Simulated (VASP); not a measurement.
Calculation: PBEsol GGA, VASP's PBE PAW potentials (set 64) (plane waves; VASP).

VASP ran on this input.

### INCAR
```
! general
SYSTEM = Na2S
PREC   = Accurate
ENCUT  = 480
LREAL  = .FALSE.
LASPH  = .TRUE.

! electronic loop
EDIFF  = 1E-7
NELM   = 100
ALGO   = Normal

! smearing
ISMEAR = 0
SIGMA  = 0.05

! functional
GGA    = PS

! ions
ISIF   = 2

! output
LWAVE  = .FALSE.
LCHARG = .FALSE.
```

### KPOINTS
```
Automatic mesh
0
G
  6 6 6
```

File POSCAR:
```
Na2S
1
    0.0081237329     3.2494931764     3.2494931764
    3.2494931764     0.0081237329     3.2494931764
    3.2576169094     3.2576169094     0.0000000000
Na S
2 1
Direct
  0.2500000000   0.2500000000   0.2500000000
  0.7500000000   0.7500000000   0.7500000000
  1.0000000000   0.0000000000   0.0000000000
```

POTCAR, in this order: Na_pv S (PBE.64 set). Program: vasp_std.

Output of the run:

OSZICAR:
```
       N       E                     dE             d eps       ncg     rms          rms(c)
DAV:   1     0.143394109410E+03    0.14339E+03   -0.10027E+04  1288   0.141E+03
DAV:   2     0.100031668755E+01   -0.14239E+03   -0.13988E+03  1378   0.364E+02
DAV:   3    -0.109226033177E+02   -0.11923E+02   -0.11849E+02  1630   0.101E+02
DAV:   4    -0.111515430646E+02   -0.22894E+00   -0.22878E+00  1492   0.152E+01
DAV:   5    -0.111563828447E+02   -0.48398E-02   -0.48393E-02  1636   0.221E+00    0.342E+00
DAV:   6    -0.104284891720E+02    0.72789E+00   -0.16123E+00  1626   0.740E+00    0.261E+00
DAV:   7    -0.103726657100E+02    0.55823E-01   -0.19904E-01  1588   0.240E+00    0.162E+00
DAV:   8    -0.103735364407E+02   -0.87073E-03   -0.12921E-02  1384   0.114E+00    0.446E-01
DAV:   9    -0.103735764352E+02   -0.39995E-04   -0.34349E-04  1660   0.160E-01    0.349E-01
DAV:  10    -0.103745574427E+02   -0.98101E-03   -0.23290E-03  1312   0.308E-01    0.148E-01
DAV:  11    -0.103745368055E+02    0.20637E-04   -0.33568E-05  1666   0.571E-02    0.116E-01
DAV:  12    -0.103745261275E+02    0.10678E-04   -0.24657E-05  1476   0.405E-02    0.512E-02
DAV:  13    -0.103745231386E+02    0.29889E-05   -0.48080E-05  1588   0.634E-02    0.261E-02
DAV:  14    -0.103745231309E+02    0.76686E-08   -0.12642E-06  1390   0.101E-02    0.160E-02
DAV:  15    -0.103745230242E+02    0.10672E-06   -0.15313E-06  1396   0.807E-03    0.159E-03
DAV:  16    -0.103745230282E+02   -0.40386E-08   -0.21349E-08   812   0.100E-03
   1 F= -.10374523E+02 E0= -.10374523E+02  d E =-.754299E-18
```

**OUTCAR**
```
------------------------ aborting loop because EDIFF is reached ----------------------------------------
  FORCE on cell =-STRESS in cart. coord.  units (eV):
  Direction    XX          YY          ZZ          XY          YZ          ZX
  --------------------------------------------------------------------------------------
  Total        0.0202681      0.0202681      0.0203315     -0.0453377     -0.0000000     -0.0000000
  in kB        0.4732060      0.4732060      0.4746852     -1.0585133     -0.0000000     -0.0000000
  external PRESSURE =       0.4736991 kB  Pullay stress =       0.0000000 kB
  volume of cell :       68.62
      direct lattice vectors                 reciprocal lattice vectors
     0.008123733  3.249493176  3.249493176    -0.154255789  0.154255789  0.153870149
     3.249493176  0.008123733  3.249493176     0.154255789 -0.154255789  0.153870149
     3.257616909  3.257616909  0.000000000     0.153486433  0.153486433 -0.153870149
 POSITION                                       TOTAL-FORCE (eV/Angst)
 -----------------------------------------------------------------------------------
      1.62881      1.62881      1.62475         0.000000      0.000000     -0.007399
      4.88643      4.88643      4.87424        -0.000000     -0.000000      0.007399
      0.00000      0.00000      0.00000         0.000000     -0.000000      0.000000
 -----------------------------------------------------------------------------------
    total drift:                                0.000000      0.000000      0.000000
  FREE ENERGIE OF THE ION-ELECTRON SYSTEM (eV)
  ---------------------------------------------------
  free  energy   TOTEN  =       -10.3745230282 eV

  energy  without entropy=      -10.3745230282  energy(sigma->0) =      -10.37452303
```
(Selected blocks of OUTCAR.)

**OUTCAR**
```
 val. band max:        0.2001902372   @ k =   0.0000   0.0000   0.0000

 cond. band min:       2.6216351185   @ k =   0.0000   0.0000   0.0000


 Fermi energy:         0.4879443106

 k-point     1 :       0.0000    0.0000    0.0000
  band No.  band energies     occupation
      1     -21.8328      2.00000
      2     -21.8323      2.00000
      3     -21.8318      2.00000
      4     -21.7738      2.00000
      5     -21.7737      2.00000
      6     -21.7737      2.00000
      7      -9.9607      2.00000
      8       0.1901      2.00000
      9       0.1951      2.00000
     10       0.2002      2.00000
     11       2.6216      0.00000
     12       7.8926      0.00000
     13       7.9222      0.00000
     14       7.9516      0.00000

 k-point     2 :       0.1667   -0.0000    0.0000
  band No.  band energies     occupation
      1     -21.8295      2.00000
      2     -21.8291      2.00000
      3     -21.8284      2.00000
      4     -21.7798      2.00000
      5     -21.7780      2.00000
      6     -21.7779      2.00000
      7      -9.8965      2.00000
      8      -0.4149      2.00000
      9       0.1546      2.00000
     10       0.1604      2.00000
     11       3.4075      0.00000
     12       7.5772      0.00000
     13       7.9911      0.00000
     14       8.0269      0.00000

 k-point     3 :       0.3333    0.0000    0.0000
  band No.  band energies     occupation
      1     -21.8224      2.00000
      2     -21.8188      2.00000
      3     -21.8183      2.00000
      4     -21.7942      2.00000
      5     -21.7893      2.00000
      6     -21.7891      2.00000
      7      -9.7633      2.00000
      8      -1.2053      2.00000
      9       0.0871      2.00000
     10       0.0911      2.00000
     11       4.5196      0.00000
     12       6.9303      0.00000
     13       7.5272      0.00000
     14       7.5537      0.00000

 k-point     4 :       0.5000    0.0000    0.0000
  band No.  band energies     occupation
...
```

The compound is Na2S in the antifluorite structure. This cell was strained or had an atom moved on purpose.
